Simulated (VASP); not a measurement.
W2I, 6 atoms in the cell. The typed cell holds 6 atoms: a = 3.204 Å, b = 8.092 Å, c = 4.280 Å, α = 90.00°, β = 90.00°, γ = 90.00°. 

- Program: VASP 6.6.1
- Task: single point
- Functional: PBE
- Potentials or basis: VASP PAW PBE potentials, release 64 (W_sv, I)
- Cutoff: 520 eV
- k mesh: 4 × 4 × 4
- Occupations: gaussian, width 0.1 eV
- Spin: no spin polarisation
- Dipole correction: no
- Further INCAR settings: ALGO = Normal; EDIFF = 1e-07; NBANDS = 44

Potentials or basis: VASP PAW PBE potentials, release 64 (W_sv, I).

Command:

```sh
$ cat potpaw_PBE.64/W_sv/POTCAR potpaw_PBE.64/I/POTCAR > POTCAR
$ mpirun -np 1 vasp_std > vasp.out
```

Hardware: 1 thread of Oxide Virtual Turin-like Processor, with other jobs on the host.

Question: Estimate the wall time of this run.

Answer: It took 3.1 min on 1 thread of Oxide Virtual Turin-like Processor (shared host), peak memory 0.23 GiB. Counts: scf iterations 15, k points 27.
